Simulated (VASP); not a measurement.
Here is the system:

```xyz
4
Lattice="2.7664 0.0000 0.0000 -1.3832 2.3958 0.0000 0.0000 0.0000 8.9389" Properties=species:S:1:pos:R:3 pbc="T T T"
Re    -0.0142    -0.0256    -0.0642
Re    -0.0409    -0.0016     4.5182
Re    -0.0043     1.5564     2.1929
Re     1.4426     0.8665     6.7614
```

Calculation: PBE GGA, VASP's PBE PAW potentials (set 64) (plane waves; VASP 6.6.1). Run with 300 eV cut-off, 7×7×2 Γ-centred mesh, Gaussian smearing of 0.10 eV, potentials Re.

At this cut-off the stress carries a Pulay error, which pulls relaxed volumes low.

Give the force on each atom (eV/Å).

```tsv
atom	Fx	Fy	Fz
Re1	0.141	0.205	1.522
Re2	0.206	0.049	-0.934
Re3	-0.009	0.130	0.719
Re4	-0.337	-0.384	-1.306
```

Give the stress tensor in GPa (positive for a compressed cell).

```
-1.02  -1.00   0.20
-1.00   2.27   0.73
 0.20   0.73   5.81
```
The pressure is its mean diagonal, 2.35 GPa.

The structure comes from a computed database's Re entry; how it stands against other phases isn't given here. The cell was not relaxed at this level, atoms are displaced from their ideal sites. VASP warned that the highest band is occupied, so more bands are needed.
